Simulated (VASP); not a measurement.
Level of theory: PBE GGA, VASP's PBE PAW potentials (set 64) (plane waves; VASP).

Input for VASP

POSCAR:
```
ZrC
1.0
  3.8880805790   0.0000000000   0.0000000000
 -1.9440402895   3.3671766243   0.0000000000
  0.0000000000   0.0000000000   4.7177415380
Zr C
2 2
Direct
  0.3333330000   0.6666670000   0.9421675461
  0.6666670000   0.3333330000   0.4421675461
  0.3333330000   0.6666670000   0.4328324539
  0.6666670000   0.3333330000   0.9328324539
```

**KPOINTS**
```
k-points along high-symmetry lines
10
Line-mode
Reciprocal
  0.000000   0.000000   0.000000 ! GAMMA
  0.500000   0.000000   0.000000 ! M

  0.500000   0.000000   0.000000 ! M
  0.333333   0.333333   0.000000 ! K

  0.333333   0.333333   0.000000 ! K
  0.000000   0.000000   0.000000 ! GAMMA

  0.000000   0.000000   0.000000 ! GAMMA
  0.000000   0.000000   0.500000 ! A

  0.000000   0.000000   0.500000 ! A
  0.500000   0.000000   0.500000 ! L

  0.500000   0.000000   0.500000 ! L
  0.333333   0.333333   0.500000 ! H

  0.333333   0.333333   0.500000 ! H
  0.000000   0.000000   0.500000 ! A

  0.500000   0.000000   0.500000 ! L
  0.500000   0.000000   0.000000 ! M

  0.333333   0.333333   0.500000 ! H
  0.333333   0.333333   0.000000 ! K
```

**INCAR**
```
ALGO=Normal
EDIFF=1E-7
ENCUT=520
GGA=PE
ICHARG=11
ISMEAR=0
LASPH=T
LCHARG=F
LMAXMIX=4
LORBIT=11
LREAL=F
LWAVE=F
NELM=100
PREC=Accurate
SIGMA=0.05
SYSTEM=ZrC
```

POTCAR, in this order: Zr_sv C (PBE.64 set). Program: vasp_std. Read from the step before: CHGCAR.

The resulting files:

### OSZICAR
```
       N       E                     dE             d eps       ncg     rms          rms(c)
DAV:   1     0.273546129694E+03    0.27355E+03   -0.17428E+04  3600   0.158E+03
DAV:   2    -0.123012725661E+02   -0.28585E+03   -0.27654E+03  4148   0.426E+02
DAV:   3    -0.364554991948E+02   -0.24154E+02   -0.23397E+02  6512   0.915E+01
DAV:   4    -0.375662675105E+02   -0.11108E+01   -0.11079E+01  4844   0.198E+01
DAV:   5    -0.376110011376E+02   -0.44734E-01   -0.44726E-01  5380   0.299E+00
DAV:   6    -0.376118050011E+02   -0.80386E-03   -0.80382E-03  4828   0.451E-01
DAV:   7    -0.376118196309E+02   -0.14630E-04   -0.14630E-04  5376   0.596E-02
DAV:   8    -0.376118199996E+02   -0.36869E-06   -0.36855E-06  4800   0.856E-03
DAV:   9    -0.376118200055E+02   -0.58430E-08   -0.64460E-08  3180   0.116E-03
   1 F= -.37611820E+02 E0= -.37610775E+02  d E =-.209084E-02
```

File OUTCAR:
```
 val. band max:        7.6478066709   @ k =   0.4815   0.0370   0.0000

 cond. band min:       7.6675374585   @ k =   0.4444   0.0000   0.0000



 k-point     1 :       0.0000    0.0000    0.0000
  band No.  band energies     occupation
      1     -40.6832      2.00000
      2     -40.5550      2.00000
      3     -19.0331      2.00000
      4     -18.8127      2.00000
      5     -18.8127      2.00000
      6     -18.5777      2.00000
      7     -18.5776      2.00000
      8     -18.3401      2.00000
      9      -3.0848      2.00000
     10      -2.0866      2.00000
     11       4.8101      2.00000
     12       4.8101      2.00000
     13       5.0428      2.00000
     14       5.0428      2.00000
     15       6.0003      2.00000
     16       8.5128      0.00000
     17       8.5129      0.00000
     18       8.5851      0.00000
     19       9.7835      0.00000
     20      11.6209      0.00000

 k-point     2 :       0.0556    0.0000    0.0000
  band No.  band energies     occupation
      1     -40.6820      2.00000
      2     -40.5556      2.00000
      3     -19.0282      2.00000
      4     -18.8172      2.00000
      5     -18.8157      2.00000
      6     -18.5842      2.00000
      7     -18.5772      2.00000
      8     -18.3445      2.00000
      9      -3.0527      2.00000
     10      -2.0683      2.00000
     11       4.7597      2.00000
     12       4.8529      2.00000
     13       5.0454      2.00000
     14       5.0796      2.00000
     15       5.9863      2.00000
     16       8.1301      0.00000
     17       8.4730      0.00000
     18       8.9553      0.00000
     19       9.9030      0.00000
     20      11.6680      0.00000

 k-point     3 :       0.1111    0.0000    0.0000
  band No.  band energies     occupation
      1     -40.6787      2.00000
      2     -40.5574      2.00000
      3     -19.0136      2.00000
      4     -18.8300      2.00000
      5     -18.8241      2.00000
      6     -18.6029      2.00000
...
```

The density is held fixed in this step, so its total energy and stress have no physical meaning.

The structure was generated: ZrC was put into the wurtzite type (P6_3mc), which need not be its known phase. It was relaxed first, which changed the volume by -37 % and left each atom with five unlike neighbours instead of wurtzite's four, so the bands are those of a collapsed, hypothetical structure.

It is a metal: the "val. band max" and "cond. band min" in OUTCAR both lie in the partly filled band 17, and their difference is no band gap.
